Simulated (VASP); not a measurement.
Data:

```
CELL_PARAMETERS angstrom
      1.45106    -2.51331     0.00000
      1.45106     2.51331     0.00000
      0.00000     0.00000     2.82912
ATOMIC_POSITIONS crystal
  W  0.00000 0.00000 0.00000
  C  0.33333 0.66667 0.50000
```

The numbers are results of PBEsol GGA, VASP's PBE PAW potentials (set 64) (plane waves; VASP), not measurements. Numerical set-up: 600 eV cut-off, 18×18×16 Γ-centred mesh, first-order Methfessel-Paxton smearing of 0.10 eV, potentials W_sv C.

Each row applies one change to this cell, which was relaxed at other settings and keeps the small stress of the first row; at a fixed cut-off the stress holds a Pulay part, so it need not integrate to ΔE exactly. Stress is in GPa, positive when the cell is compressed.

```
change                                    ΔE (meV/atom)     σxx     σyy    σzz  largest shear component, with its sign (GPa)  largest force (eV/Å)
----------------------------------------  -------------  ------  ------  -----  --------------------------------------------  --------------------
none                                                0.0   -0.31   -0.31   0.62                                          0.00                 0.000
biaxial strain of +0.5 % in the xy plane            1.7   -5.09   -5.09  -1.19                                          0.00                 0.000
biaxial strain of -0.5 % in the xy plane            1.5    4.72    4.72   2.53                                          0.00                 0.000
biaxial strain of +1.0 % in the xy plane            6.4   -9.61   -9.61  -2.95                                          0.00                 0.000
biaxial strain of -1.0 % in the xy plane            6.3   10.00   10.00   4.57                                          0.00                 0.000
biaxial strain of +1.5 % in the xy plane           13.9  -13.87  -13.87  -4.68                                          0.00                 0.000
biaxial strain of -1.5 % in the xy plane           14.5   15.55   15.55   6.73                                          0.00                 0.000
biaxial strain of +2.0 % in the xy plane           24.3  -17.89  -17.89  -6.35                                          0.00                 0.000
biaxial strain of -2.0 % in the xy plane           26.3   21.38   21.38   8.99                                          0.00                 0.000
biaxial strain of +2.5 % in the xy plane           37.2  -21.71  -21.71  -7.93                                          0.00                 0.000
biaxial strain of -2.5 % in the xy plane           41.8   27.52   27.52  11.36                                          0.00                 0.000
biaxial strain of +3.0 % in the xy plane           52.7  -25.35  -25.35  -9.41                                          0.00                 0.000
biaxial strain of -3.0 % in the xy plane           61.1   33.98   33.98  13.84                                          0.00                 0.000
```

Failed runs are left out, and for metals the shear rows, which the mesh's noise covers.

The compound is WC in the wc structure.
